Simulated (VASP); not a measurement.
# Sr2CuBr2NO (a cell with a defect): single point with r2SCAN

Sr2CuBr2NO (a cell with a defect):

```
Sr Cu N O Br
1.0
    -0.01956    4.10546   -0.03411
     4.13697   -0.01956   -0.02226
     2.10650    2.11618   -9.01118
Sr Cu N O Br
2 1 1 1 2
Direct
  0.39672 0.39699 0.20407
  0.57791 0.63810 0.79805
  0.01081 0.98576 0.00431
  0.50711 0.00933 0.99162
  0.97596 0.46453 0.00485
  0.15882 0.16500 0.69565
  0.86944 0.83953 0.29126
```

The cell was built by a generator and needn't be a form met in nature.

| Item | Value |
| --- | --- |
| Program | VASP 6.6.1 |
| Task | single point |
| Functional | r2SCAN |
| Potentials or basis | VASP PAW PBE potentials, release 64 (Sr_sv, Cu, N, O, Br) |
| Cutoff | 520 eV |
| k mesh | 5 × 5 × 2, shifted |
| Occupations | fermi-dirac, width 0.1 eV |
| Spin | no spin polarisation |

The pressure is -0.3 GPa. The largest force is 1.971 eV/Å, the band gap on the k mesh is none (metal or under the smearing width) and the valence electrons inside the program's atomic spheres are Sr 8.09; Cu 9.86; N 3.56; O 4.93; Br 4.98, 5.00.

Forces in eV/Å, atoms in the order of the input:
```
Sr  -0.333  0.375  1.794
Sr  -0.729  0.534 -1.513
Cu  -0.026 -0.387  0.397
N   -0.320 -0.084 -0.294
O    1.002  0.300  0.039
Br   0.290 -0.364  1.508
Br   0.117 -0.374 -1.931
```

Stress tensor (GPa, compression positive):
```
-0.39  0.07 -0.16
 0.07 -2.07  0.30
-0.16  0.30  1.62
```

Levels at points of the mesh, in eV from the Fermi level:
```
           k point  band 26  band 27  band 28  band 29  band 30  band 31
(0.00, 0.10, 0.25)    -1.61    -0.86    -0.61    -0.23     3.02     3.28
```

It took 5.1 min on 1 thread of Intel(R) Xeon(R) 6975P-C (Granite Rapids), on a shared host, peak memory 0.38 GiB.

Caveat: the PAW data sets were made with another functional, which shifts forces and pressure a little; the run has no spin polarisation; semilocal functionals often make such compounds metallic where correlation or magnetic order opens a gap, which also shifts bond lengths; tetrahedron occupations give inexact forces and stress in metals. With open d or f shells a metallic result of r2SCAN can be an artefact of self-interaction; +U or a hybrid may open a gap.
